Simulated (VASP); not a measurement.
These are PBEsol GGA, VASP's PBE PAW potentials (set 64) (plane waves; VASP) values and carry that method's errors.

VASP input:

File KPOINTS:
```
k-points along high-symmetry lines
15
Line-mode
Reciprocal
  0.000000   0.000000   0.000000 ! GAMMA
  0.500000   0.000000   0.500000 ! X

  0.500000   0.000000   0.500000 ! X
  0.625000   0.250000   0.625000 ! U

  0.375000   0.375000   0.750000 ! K
  0.000000   0.000000   0.000000 ! GAMMA

  0.000000   0.000000   0.000000 ! GAMMA
  0.500000   0.500000   0.500000 ! L

  0.500000   0.500000   0.500000 ! L
  0.500000   0.250000   0.750000 ! W

  0.500000   0.250000   0.750000 ! W
  0.500000   0.000000   0.500000 ! X
```

### INCAR
```
! general
SYSTEM  = NiSi2
PREC    = Accurate
ENCUT   = 520
LREAL   = .FALSE.
LASPH   = .TRUE.
ICHARG  = 11

! electronic loop
EDIFF   = 1E-7
NELM    = 100
ALGO    = Normal
LMAXMIX = 4

! smearing
ISMEAR  = 0
SIGMA   = 0.05

! functional
GGA     = PS

! output
LWAVE   = .FALSE.
LCHARG  = .FALSE.
LORBIT  = 11
```

File POSCAR:
```
NiSi2
1.0
  0.0000000000   2.6994616559   2.6994616559
  2.6994616559   0.0000000000   2.6994616559
  2.6994616559   2.6994616559   0.0000000000
Si Ni
2 1
Direct
  0.2500000000   0.2500000000   0.2500000000
  0.7500000000   0.7500000000   0.7500000000
  0.0000000000   0.0000000000   0.0000000000
```

POTCAR, in this order: Si Ni (PBE.64 set). Program: vasp_std. Read from the step before: CHGCAR.

Output of the run:

OSZICAR:
```
       N       E                     dE             d eps       ncg     rms          rms(c)
DAV:   1     0.669856715891E+02    0.66986E+02   -0.81092E+03  2356   0.143E+03
DAV:   2    -0.145233787786E+02   -0.81509E+02   -0.77343E+02  2470   0.250E+02
DAV:   3    -0.179115416622E+02   -0.33882E+01   -0.32753E+01  3073   0.561E+01
DAV:   4    -0.179741401674E+02   -0.62599E-01   -0.62330E-01  2851   0.665E+00
DAV:   5    -0.179759518866E+02   -0.18117E-02   -0.18114E-02  3022   0.116E+00
DAV:   6    -0.179760317370E+02   -0.79850E-04   -0.79850E-04  3455   0.210E-01
DAV:   7    -0.179760325810E+02   -0.84399E-06   -0.84400E-06  2991   0.182E-02
DAV:   8    -0.179760326225E+02   -0.41560E-07   -0.41125E-07  2396   0.285E-03
   1 F= -.17976033E+02 E0= -.17975048E+02  d E =-.196854E-02
```

### OUTCAR
```
 val. band max:       10.5409759223   @ k =   0.1071   0.0000   0.1071

 cond. band min:      10.5607083632   @ k =   0.6161   0.2321   0.6161



 k-point     1 :       0.0000    0.0000    0.0000
  band No.  band energies     occupation
      1      -3.4707      2.00000
      2       5.1731      2.00000
      3       5.1731      2.00000
      4       5.1731      2.00000
      5       6.8701      2.00000
      6       6.8701      2.00000
      7      10.1809      2.00000
      8      12.1327      0.00000
      9      12.1327      0.00000
     10      12.1327      0.00000
     11      12.6680      0.00000
     12      12.6680      0.00000
     13      12.6680      0.00000

 k-point     2 :       0.0357    0.0000    0.0357
  band No.  band energies     occupation
      1      -3.4453      2.00000
      2       5.1340      2.00000
      3       5.1754      2.00000
      4       5.1754      2.00000
      5       6.8547      2.00000
      6       6.8750      2.00000
      7      10.1680      2.00000
      8      11.6986      0.00000
      9      11.6986      0.00000
     10      12.2253      0.00000
     11      12.5647      0.00000
     12      13.1368      0.00000
     13      13.1368      0.00000

 k-point     3 :       0.0714    0.0000    0.0714
  band No.  band energies     occupation
      1      -3.3693      2.00000
      2       5.0224      2.00000
      3       5.1825      2.00000
      4       5.1825      2.00000
      5       6.8081      2.00000
      6       6.8895      2.00000
      7      10.1367      2.00000
      8      11.1098      0.00000
      9      11.1098      0.00000
     10      12.2465      0.00000
     11      12.4898      0.00000
     12      13.8257      0.00000
     13      13.8259      0.00000

 k-point     4 :       0.1071    0.0000    0.1071
  band No.  band energies     occupation
      1      -3.2430      2.00000
      2       4.8528      2.00000
      3       5.1952      2.00000
      4       5.1952      2.00000
...
```

The density is held fixed in this step, so its total energy and stress have no physical meaning.

The compound is NiSi2 in the fluorite structure. It was relaxed first. It is a metal: the "val. band max" and "cond. band min" lines only give the highest filled and lowest empty levels at the sampled k-points, not the edges of a gap. The occupations follow from a Fermi level set on the k-points of the path, not on a uniform mesh. The run is not spin-polarised, so no magnetic state was tried.
